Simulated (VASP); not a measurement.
These are PBE GGA, VASP's PBE PAW potentials (set 64) (plane waves; VASP) values and carry that method's errors.

Input for VASP

**KPOINTS**
```
Automatic
0
G
  10 7 1
```

File POSCAR:
```
FeAl(110) slab
1
    2.8686494504     0.0000000000     0.0000000000
    0.0000000000     4.0568824986     0.0000000000
    0.0000000000     0.0000000000    24.9290605622
Al Fe
5 5
Direct
  0.5000000000   0.0000000000   0.3372630000
  0.5000000000   0.5000000000   0.4186310000
  0.5000000000   0.0000000000   0.5000000000
  0.5000000000   0.5000000000   0.5813690000
  0.5000000000   0.0000000000   0.6627370000
  0.0000000000   0.5000000000   0.3372630000
  0.0000000000   0.0000000000   0.4186310000
  0.0000000000   0.5000000000   0.5000000000
  0.0000000000   0.0000000000   0.5813690000
  0.0000000000   0.5000000000   0.6627370000
```

### INCAR
```
SYSTEM = FeAl(110) slab
PREC = Normal
ENCUT = 400
EDIFF = 1E-5
NELM = 100
ALGO = Normal
LREAL = .FALSE.
LASPH = .TRUE.
ISMEAR = 1
SIGMA = 0.1
GGA = PE
LMAXMIX = 4
LWAVE = .TRUE.
LCHARG = .FALSE.
NELMIN = 4
LDIPOL = .TRUE.
IDIPOL = 3
DIPOL = 0.5 0.5 0.5
IBRION = 2
ISIF = 2
NSW = 50
EDIFFG = -0.03
```

POTCAR, in this order: Al Fe (PBE.64 set). Program: vasp_std.

What VASP printed:

### OSZICAR
```
       N       E                     dE             d eps       ncg     rms          rms(c)
DAV:   1     0.384815101198E+03    0.38482E+03   -0.18020E+04  1592   0.119E+03
DAV:   2    -0.339436087928E+02   -0.41876E+03   -0.40863E+03  1606   0.373E+02
DAV:   3    -0.682320211455E+02   -0.34288E+02   -0.32592E+02  2040   0.125E+02
DAV:   4    -0.714530333810E+02   -0.32210E+01   -0.30946E+01  2355   0.377E+01
DAV:   5    -0.715824770086E+02   -0.12944E+00   -0.12843E+00  2599   0.668E+00    0.321E+01
DAV:   6    -0.124692744779E+03   -0.53110E+02   -0.62919E+02  2814   0.271E+02    0.938E+01
DAV:   7    -0.863041376928E+02    0.38389E+02   -0.24802E+02  2464   0.116E+02    0.543E+01
DAV:   8    -0.889968248228E+02   -0.26927E+01   -0.28158E+02  2817   0.181E+02    0.584E+01
DAV:   9    -0.644714356114E+02    0.24525E+02   -0.18824E+02  2750   0.102E+02    0.321E+01
DAV:  10    -0.613320539477E+02    0.31394E+01   -0.67128E+01  2700   0.815E+01    0.197E+01
DAV:  11    -0.598441226437E+02    0.14879E+01   -0.13003E+01  2546   0.329E+01    0.643E+00
DAV:  12    -0.598052454573E+02    0.38877E-01   -0.58417E-01  2349   0.753E+00    0.565E+00
DAV:  13    -0.597445961181E+02    0.60649E-01   -0.12384E-01  2381   0.290E+00    0.523E+00
DAV:  14    -0.596414784750E+02    0.10312E+00   -0.65375E-01  2480   0.793E+00    0.255E+00
DAV:  15    -0.597033471415E+02   -0.61869E-01   -0.47021E-01  2727   0.718E+00    0.483E+00
DAV:  16    -0.596740939818E+02    0.29253E-01   -0.26774E-02  2355   0.189E+00    0.386E+00
DAV:  17    -0.596408601773E+02    0.33234E-01   -0.47063E-02  2894   0.180E+00    0.233E+00
DAV:  18    -0.596305820725E+02    0.10278E-01   -0.35708E-02  2311   0.172E+00    0.159E+00
DAV:  19    -0.596266240095E+02    0.39581E-02   -0.71519E-03  2543   0.556E-01    0.982E-01
DAV:  20    -0.596254845902E+02    0.11394E-02   -0.63914E-03  2656   0.590E-01    0.563E-01
DAV:  21    -0.596253168717E+02    0.16772E-03   -0.16622E-03  2296   0.442E-01    0.277E-01
DAV:  22    -0.596255214987E+02   -0.20463E-03   -0.37846E-04  2387   0.139E-01    0.170E-01
DAV:  23    -0.596256603921E+02   -0.13889E-03   -0.31578E-04  2550   0.129E-01    0.690E-02
DAV:  24    -0.596257283264E+02   -0.67934E-04   -0.61729E-05  1706   0.747E-02    0.331E-02
DAV:  25    -0.596257574998E+02   -0.29173E-04   -0.97241E-06  1025   0.313E-02    0.276E-02
DAV:  26    -0.596257942162E+02   -0.36716E-04   -0.10887E-05   886   0.269E-02    0.109E-02
DAV:  27    -0.596258184166E+02   -0.24200E-04   -0.69084E-06   975   0.161E-02    0.110E-02
DAV:  28    -0.596258349851E+02   -0.16568E-04   -0.22087E-06   825   0.145E-02    0.115E-02
DAV:  29    -0.596258552573E+02   -0.20272E-04   -0.29546E-06   929   0.113E-02    0.646E-03
DAV:  30    -0.596258587235E+02   -0.34662E-05   -0.80681E-07   821   0.679E-03
   1 F= -.59625859E+02 E0= -.59624944E+02  d E =-.596259E+02
       N       E                     dE             d eps       ncg     rms          rms(c)
DAV:   1    -0.596340760476E+02   -0.82208E-02   -0.10961E+00  1586   0.541E+00    0.255E-01
DAV:   2    -0.596631209485E+02   -0.29045E-01   -0.15626E-01  2716   0.399E+00    0.291E+00
DAV:   3    -0.596371568528E+02    0.25964E-01   -0.14522E-01  2832   0.378E+00    0.904E-01
DAV:   4    -0.596347905917E+02    0.23663E-02   -0.20511E-02  2677   0.150E+00    0.266E-01
DAV:   5    -0.596345333591E+02    0.25723E-03   -0.35300E-03  2564   0.633E-01    0.106E-01
DAV:   6    -0.596345109874E+02    0.22372E-04   -0.32336E-04  2373   0.187E-01    0.448E-02
DAV:   7    -0.596345483019E+02   -0.37315E-04   -0.98680E-05  2076   0.741E-02    0.441E-02
DAV:   8    -0.596345424108E+02    0.58911E-05   -0.43505E-05   893   0.741E-02
   2 F= -.59634542E+02 E0= -.59633617E+02  d E =-.868369E-02
       N       E                     dE             d eps       ncg     rms          rms(c)
DAV:   1    -0.596394893415E+02   -0.49410E-02   -0.25106E+00  1584   0.820E+00    0.373E-01
DAV:   2    -0.596911976056E+02   -0.51708E-01   -0.29030E-01  2690   0.555E+00    0.375E+00
DAV:   3    -0.596471845433E+02    0.44013E-01   -0.26134E-01  2784   0.532E+00    0.140E+00
DAV:   4    -0.596417864971E+02    0.53980E-02   -0.52012E-02  2736   0.230E+00    0.492E-01
DAV:   5    -0.596408436460E+02    0.94285E-03   -0.95286E-03  2580   0.106E+00    0.162E-01
DAV:   6    -0.596407623757E+02    0.81270E-04   -0.68183E-04  2287   0.272E-01    0.735E-02
DAV:   7    -0.596408231530E+02   -0.60777E-04   -0.26567E-04  2368   0.118E-01    0.725E-02
DAV:   8    -0.596408065969E+02    0.16556E-04   -0.13168E-04  1591   0.125E-01    0.265E-02
DAV:   9    -0.596408089588E+02   -0.23619E-05   -0.29071E-05  1013   0.563E-02
   3 F= -.59640809E+02 E0= -.59639859E+02  d E =-.149502E-01
       N       E                     dE             d eps       ncg     rms          rms(c)
DAV:   1    -0.596410728044E+02   -0.26621E-03   -0.19483E-01  1586   0.228E+00    0.106E-01
DAV:   2    -0.596459710353E+02   -0.48982E-02   -0.25964E-02  2716   0.163E+00    0.121E+00
DAV:   3    -0.596414892526E+02    0.44818E-02   -0.24204E-02  2856   0.155E+00    0.341E-01
DAV:   4    -0.596411850465E+02    0.30421E-03   -0.30861E-03  2692   0.605E-01    0.120E-01
DAV:   5    -0.596411348356E+02    0.50211E-04   -0.65809E-04  2563   0.281E-01    0.449E-02
DAV:   6    -0.596411334205E+02    0.14151E-05   -0.64767E-05  1768   0.838E-02
   4 F= -.59641133E+02 E0= -.59640171E+02  d E =-.152747E-01
       N       E                     dE             d eps       ncg     rms          rms(c)
DAV:   1    -0.596443975144E+02   -0.32627E-02   -0.58681E-01  1586   0.407E+00    0.418E-01
DAV:   2    -0.597982447925E+02   -0.15385E+00   -0.64303E-01  2975   0.811E+00    0.713E+00
DAV:   3    -0.596418648246E+02    0.15638E+00   -0.72048E-01  3024   0.758E+00    0.469E-01
DAV:   4    -0.596445591634E+02   -0.26943E-02   -0.15094E-02  2509   0.140E+00    0.416E-01
DAV:   5    -0.596441882631E+02    0.37090E-03   -0.38859E-03  2480   0.817E-01    0.137E-01
DAV:   6    -0.596440902677E+02    0.97995E-04   -0.82504E-04  2509   0.260E-01    0.557E-02
DAV:   7    -0.596441072010E+02   -0.16933E-04   -0.15166E-04  2411   0.107E-01    0.391E-02
DAV:   8    -0.596441069545E+02    0.24647E-06   -0.45958E-05  1119   0.790E-02
   5 F= -.59644107E+02 E0= -.59643134E+02  d E =-.297353E-02
       N       E                     dE             d eps       ncg     rms          rms(c)
DAV:   1    -0.596486272588E+02   -0.45201E-02   -0.33284E+00  1584   0.970E+00    0.101E+00
DAV:   2    -0.605156696486E+02   -0.86704E+00   -0.32829E+00  2928   0.196E+01    0.160E+01
DAV:   3    -0.596358779813E+02    0.87979E+00   -0.39067E+00  3000   0.168E+01    0.688E-01
DAV:   4    -0.596517512337E+02   -0.15873E-01   -0.94289E-02  2468   0.291E+00    0.122E+00
DAV:   5    -0.596484424164E+02    0.33088E-02   -0.45084E-02  2540   0.265E+00    0.539E-01
DAV:   6    -0.596473151752E+02    0.11272E-02   -0.65610E-03  2525   0.927E-01    0.178E-01
DAV:   7    -0.596473542241E+02   -0.39049E-04   -0.13269E-03  2488   0.386E-01    0.975E-02
DAV:   8    -0.596473331567E+02    0.21067E-04   -0.20886E-04  2434   0.154E-01    0.552E-02
DAV:   9    -0.596473282385E+02    0.49182E-05   -0.73685E-05  1223   0.855E-02
   6 F= -.59647328E+02 E0= -.59646299E+02  d E =-.619482E-02
```

OUTCAR:
```
------------------------ aborting loop because EDIFF is reached ----------------------------------------
  FORCE on cell =-STRESS in cart. coord.  units (eV):
  Direction    XX          YY          ZZ          XY          YZ          ZX
  --------------------------------------------------------------------------------------
  Total       -4.6215948     -3.3925512     -0.1545263      0.0000000      0.0000000      0.0000000
  in kB      -25.5227007    -18.7353222     -0.8533697      0.0000000      0.0000000      0.0000000
  external PRESSURE =     -15.0371309 kB  Pullay stress =       0.0000000 kB
  volume of cell :      290.12
      direct lattice vectors                 reciprocal lattice vectors
     2.868649450  0.000000000  0.000000000     0.348596096  0.000000000  0.000000000
     0.000000000  4.056882499  0.000000000     0.000000000  0.246494692  0.000000000
     0.000000000  0.000000000 24.929060562     0.000000000  0.000000000  0.040113826
 POSITION                                       TOTAL-FORCE (eV/Angst)
 -----------------------------------------------------------------------------------
      1.43432      4.05688      8.36156         0.000000     -0.000000     -0.017403
      1.43432      2.02844     10.46141         0.000000     -0.000000     -0.023355
      1.43432      0.00000     12.46453         0.000000     -0.000000      0.000000
      1.43432      2.02844     14.46765        -0.000000     -0.000000      0.023355
      1.43432      4.05688     16.56750         0.000000     -0.000000      0.017403
      0.00000      2.02844      8.45910         0.000000     -0.000000      0.027484
      0.00000      0.00000     10.42830        -0.000000     -0.000000     -0.010651
      0.00000      2.02844     12.46453         0.000000     -0.000000      0.000000
      0.00000      0.00000     14.50076         0.000000     -0.000000      0.010651
      0.00000      2.02844     16.46996         0.000000      0.000000     -0.027484
 -----------------------------------------------------------------------------------
    total drift:                               -0.000000     -0.000000      0.000000
  FREE ENERGIE OF THE ION-ELECTRON SYSTEM (eV)
  ---------------------------------------------------
  free  energy   TOTEN  =       -59.6473282385 eV

  energy  without entropy=      -59.6442397001  energy(sigma->0) =      -59.64629873

 reached required accuracy - stopping structural energy minimisation
```
(Selected blocks of OUTCAR.)

File CONTCAR:
```
FeAl(110) slab
   1.00000000000000
     2.8686494504000000    0.0000000000000000    0.0000000000000000
     0.0000000000000000    4.0568824986000003    0.0000000000000000
     0.0000000000000000    0.0000000000000000   24.9290605622000001
  Al              Fe
     5     5
Direct
     0.5000000000000000    1.0000000000000000    0.3354142831844862
     0.5000000000000000    0.5000000000000000    0.4196471697750381
     0.5000000000000000    0.0000000000000000    0.5000000000000000
     0.5000000000000000    0.5000000000000000    0.5803528302249620
     0.5000000000000000    1.0000000000000000    0.6645857168155139
     0.0000000000000000    0.5000000000000000    0.3393267321659326
     0.0000000000000000    0.0000000000000000    0.4183190715876918
     0.0000000000000000    0.5000000000000000    0.5000000000000000
     0.0000000000000000    0.0000000000000000    0.5816809284123082
     0.0000000000000000    0.5000000000000000    0.6606732678340674
```

The cell is a thin slab with vacuum, built from FeAl (CsCl type): (110) face. The run is not spin-polarised, so no magnetic state was tried.
